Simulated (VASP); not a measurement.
Output of a VASP run:

File OSZICAR:
```
       N       E                     dE             d eps       ncg     rms          rms(c)
DAV:   1     0.162320716127E+02    0.16232E+02   -0.32136E+03  5640   0.680E+02
DAV:   2    -0.117103120486E+02   -0.27942E+02   -0.25993E+02  5558   0.133E+02
DAV:   3    -0.122013111690E+02   -0.49100E+00   -0.48943E+00  5886   0.208E+01
DAV:   4    -0.122055720768E+02   -0.42609E-02   -0.42603E-02  5941   0.178E+00
DAV:   5    -0.122056864013E+02   -0.11432E-03   -0.11432E-03  6123   0.270E-01    0.139E+01
DAV:   6    -0.115204973982E+02    0.68519E+00   -0.16839E+01  6053   0.563E+01    0.544E+00
DAV:   7    -0.111888340496E+02    0.33166E+00   -0.26690E+00  6045   0.217E+01    0.277E+00
DAV:   8    -0.111713987379E+02    0.17435E-01   -0.25950E-02  7002   0.141E+00    0.144E+00
DAV:   9    -0.111673073611E+02    0.40914E-02   -0.38791E-03  6567   0.441E-01    0.404E-01
DAV:  10    -0.111665571315E+02    0.75023E-03   -0.79237E-04  6954   0.203E-01    0.673E-02
DAV:  11    -0.111665480719E+02    0.90596E-05   -0.35018E-05  5867   0.574E-02    0.262E-02
DAV:  12    -0.111665504558E+02   -0.23839E-05   -0.83983E-06  5802   0.340E-02    0.744E-03
DAV:  13    -0.111665508460E+02   -0.39021E-06   -0.17063E-07  2850   0.601E-03
   1 F= -.11166551E+02 E0= -.11153711E+02  d E =-.256790E-01  mag=     1.1580
```

File OUTCAR:
```
------------------------ aborting loop because EDIFF is reached ----------------------------------------
  FORCE on cell =-STRESS in cart. coord.  units (eV):
  Direction    XX          YY          ZZ          XY          YZ          ZX
  --------------------------------------------------------------------------------------
  Total       -0.6508951     -0.6508951     -0.6508951      0.0000000     -0.0000000     -0.0000000
  in kB      -83.2997794    -83.2997794    -83.2997794      0.0000000     -0.0000000     -0.0000000
  external PRESSURE =     -83.2997794 kB  Pullay stress =       0.0000000 kB
  volume of cell :       12.52
      direct lattice vectors                 reciprocal lattice vectors
     0.000000000  1.842960000  1.842960000    -0.271302687  0.271302687  0.271302687
     1.842960000  0.000000000  1.842960000     0.271302687 -0.271302687  0.271302687
     1.842960000  1.842960000  0.000000000     0.271302687  0.271302687 -0.271302687
 POSITION                                       TOTAL-FORCE (eV/Angst)
 -----------------------------------------------------------------------------------
      0.00000      0.00000      0.00000         0.000000      0.000000      0.000000
      1.84296      1.84296      1.84296        -0.000000     -0.000000     -0.000000
 -----------------------------------------------------------------------------------
    total drift:                                0.000000     -0.000000     -0.000000
  FREE ENERGIE OF THE ION-ELECTRON SYSTEM (eV)
  ---------------------------------------------------
  free  energy   TOTEN  =       -11.1665508460 eV

  energy  without entropy=      -11.1408718255  energy(sigma->0) =      -11.15371134

 total charge

# of ion       s       p       d       tot
------------------------------------------
    1        0.403   0.547   7.421   8.372
    2        0.502   0.038   0.000   0.540
--------------------------------------------------
tot          0.905   0.585   7.421   8.911

 magnetization (x)

# of ion       s       p       d       tot
------------------------------------------
    1       -0.008  -0.018   1.214   1.188
    2       -0.007  -0.003   0.000  -0.010
--------------------------------------------------
tot         -0.015  -0.021   1.214   1.179
```
(Selected blocks of OUTCAR.)

**POSCAR**
```
CoH
1
    0.0000000000     1.8429600000     1.8429600000
    1.8429600000     0.0000000000     1.8429600000
    1.8429600000     1.8429600000     0.0000000000
Co H
1 1
Direct
  0.0000000000   0.0000000000   0.0000000000
  0.5000000000   0.5000000000   0.5000000000
```

Write an INCAR and KPOINTS that could have produced this output.

This is not unique; one that fits is the input of the run itself, PBEsol GGA, plane waves, VASP's PBE PAW potentials (set 64).

**KPOINTS**
```
Automatic mesh
0
Gamma
  15 15 15
```

### INCAR
```
SYSTEM  =  CoH
PREC  =  Accurate; ENCUT  =  300; LREAL  =  .False.
LASPH  =  .True.
EDIFF  =  1E-6; NELM  =  100; ALGO  =  Normal
LMAXMIX  =  4
ISMEAR  =  0; SIGMA  =  0.2
GGA  =  PS
ISPIN  =  2
ISIF  =  2
LWAVE  =  .False.; LCHARG  =  .False.; LORBIT  =  11
```

POTCAR, in this order: Co H (PBE.64 set). Program: vasp_std. The INCAR's line for the spin-polarised start is left out here.

At this cut-off the stress carries a Pulay error, which pulls relaxed volumes low. The run has a spin-polarised start.

The structure comes from a computed database's CoH entry (Fm-3m); how it stands against other phases isn't given here. The cell was not relaxed at this level.
